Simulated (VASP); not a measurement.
# BH₃O₃: constrained RPA: how the levels kept from screening move one pair's Coulomb integrals

BH₃O₃, molecule in box, 7 atoms in the cell. PBE, constrained RPA for the effective Coulomb interaction; PAW potentials O_GW, B_GW, H_GW (PBE set).

Room added around the molecule (Å): 8; Target states: HOMO and LUMO; Empty bands asked for: 365; Cutoff of the response function (eV): 80.

## Input

INCAR.step1:
```
ALGO     = Normal         # electronic algorithm
EDIFF    = 1E-7           # SCF threshold, eV
ENCUT    = 420            # plane-wave cutoff, eV
GGA      = PE             # functional
ISMEAR   = -1             # smearing method
LASPH    = True           # aspherical terms in the spheres
LCHARG   = False          # write CHGCAR
LWAVE    = True           # write WAVECAR
NELM     = 150            # most SCF steps
PREC     = Accurate       # precision mode
SIGMA    = 0.02           # smearing width, eV
```

INCAR.step2, as INCAR.step1 but for:
```
- NELM = 150
+ LOPTICS = True
+ NBANDS = 377
+ NELM = 40
+ NELMIN = 12
```

INCAR.step3:
```
ALGO     = CRPA           # electronic algorithm
ENCUT    = 420            # plane-wave cutoff, eV
ENCUTGW  = 80             # cutoff of the response function
GGA      = PE             # functional
ISMEAR   = -1             # smearing method
LASPH    = True           # aspherical terms in the spheres
LCHARG   = False          # write CHGCAR
LOCALIZED_BASIS= BLOCH        
LWAVE    = False          # write WAVECAR
NBANDS   = 380            # bands
NTARGET_STATES= 12 13        
PREC     = Accurate       # precision mode
PRECFOCK = Fast         
SIGMA    = 0.02           # smearing width, eV
```

INCAR.step4, as INCAR.step3 but for:
```
+ NCRPA_BANDS = 12 13
```

INCAR.step5 to INCAR.step6 change the same tag again: NCRPA_BANDS = 11 12 13 14, 10 11 12 13 14 15.

KPOINTS:
```
k-points
0
Gamma
  1 1 1
```

POSCAR:
```
BH3O3
1.0
   10.7200000000      0.0000000000      0.0000000000
    0.0000000000     10.1500000000      0.0000000000
    0.0000000000      0.0000000000     11.1500000000
O B H
3 1 3
Direct
    0.4053731300      0.5746206900      0.5444843000
    0.5556436600      0.4493103400      0.6411838500
    0.5649253700      0.4579802900      0.4308251200
    0.5077518600      0.4948768500      0.5361255600
    0.3729384300      0.6057536900      0.4697399100
    0.6270615700      0.3942463100      0.6281255600
    0.5285261200      0.4920295500      0.3588161500
```

Commands (each step's output is kept before the next begins):
```
cat potpaw_PBE.64/O_GW/POTCAR potpaw_PBE.64/B_GW/POTCAR potpaw_PBE.64/H_GW/POTCAR > POTCAR
cp INCAR.step1 INCAR
mpirun -np 4 vasp_std > vasp.out
cp INCAR.step2 INCAR
mpirun -np 4 vasp_std > vasp.out
cp INCAR.step3 INCAR
mpirun -np 4 vasp_std > vasp.out
rm WFULL*.tmp
cp INCAR.step4 INCAR
mpirun -np 4 vasp_std > vasp.out
rm WFULL*.tmp
cp INCAR.step5 INCAR
mpirun -np 4 vasp_std > vasp.out
rm WFULL*.tmp
cp INCAR.step6 INCAR
mpirun -np 4 vasp_std > vasp.out
```

## Result

- Smallest screened Coulomb mean in the table (eV): 6.15
- Largest (eV): 6.16

The same integrals with different levels kept from screening:

| Transitions left out of the screening | Number of target states | Screened Coulomb mean (eV) | Screened exchange between states (eV) | Bare exchange between states (eV) |
|---|---|---|---|---|
| nothing | 2 | 6.15 | 0.05 | 0.06 |
| HOMO and LUMO (bands 12 to 13) | 2 | 6.15 | 0.05 | 0.06 |
| HOMO-1 to LUMO+1 (bands 11 to 14) | 2 | 6.16 | 0.05 | 0.06 |
| HOMO-2 to LUMO+2 (bands 10 to 15) | 2 | 6.16 | 0.05 | 0.06 |

Target levels:

| Band | Energy (eV) | Occupation |
|---|---|---|
| 12 | -7.31 | 1.00 |
| 13 | -1.09 | 0.00 |

VASP 6.6.1 took 192 s on 4 cores (Intel Xeon Platinum 8259CL @ 2.50GHz (Skylake/Cascade Lake)), a shared host.
